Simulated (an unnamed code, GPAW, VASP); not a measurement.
TiSi2 (Cmcm, 6 atoms in the cell) computed with different codes at matched settings

Self-consistent single point.

```
TiSi2
1.0
    1.79776    -6.88433     0.00000
    1.79776     6.88433     0.00000
    0.00000     0.00000     3.63113
Ti Si
2 4
Cartesian
  1.79776  -5.46450   2.72334
  1.79776   5.46450   0.90778
  1.79776  -0.80202   2.72334
  1.79776   0.80202   0.90778
  1.79776   3.44643   2.72334
  1.79776  -3.44643   0.90778
```

Shared settings, as the unnamed code writes them: kpoints.mp_grid.grid = 5 5 4; scf.occupations.method = fermi_dirac; scf.occupations.width = 0.0073 Ry. Potentials and cutoffs stand in the table.

```json
[
 {"code": "unnamed code", "model": "PBE, default PAW files", "pressure (GPa)": "-5.25", "largest force (eV/Å)": "0.153", "cutoff": "default"},
 {"code": "VASP", "model": "PBE, VASP's PBE PAW potentials (set 64)", "pressure (GPa)": "-5.52", "largest force (eV/Å)": "0.156", "cutoff": "300 eV"},
 {"code": "GPAW", "model": "PBE, GPAW PAW datasets PBE (gpaw-data 1.0.1)", "pressure (GPa)": "-4.77", "largest force (eV/Å)": "0.147", "cutoff": "800 eV"}
]
```

Size of the force on each atom (eV/Å): Sizes of forces hide their directions.

```
code      Ti1    Ti2    Si3    Si4    Si5    Si6
------  -----  -----  -----  -----  -----  -----
unnamed  0.153  0.153  0.033  0.033  0.026  0.026
VASP    0.156  0.156  0.024  0.024  0.025  0.025
GPAW    0.147  0.147  0.046  0.046  0.025  0.025
```

On the unnamed code's run: spin polarisation is off.

The spread over the programs that give each value: pressure within 0.75 GPa; largest force within 0.009 eV/Å.

The unnamed code's pressure is given at a fixed set of plane waves, as the other plane-wave codes print theirs.

On the base mesh (7 7 7) the same programs gave: the unnamed code pressure -5.26 GPa; GPAW pressure -4.78 GPa; VASP pressure -5.50 GPa. The forces are less converged than the pressure: on that mesh the largest force is 0.131 eV/Å in the unnamed code and 0.128 eV/Å in GPAW, so the coarser mesh shifts it by more than the codes differ.

VASP's run is marked for a possible Pulay error in its stress at this cutoff; no cutoff test was made.

The starting cell comes from a database of computed structures (which also holds hypothetical and non-ambient phases and stackings), without a prior relaxation at this level. Its lattice was rescaled by a random factor within 2.5 % of one.

Left out of this page: CP2K (on another mesh); FLEUR and SIESTA (not drawn, or without a comparable value).

Keys are those of the unnamed code.
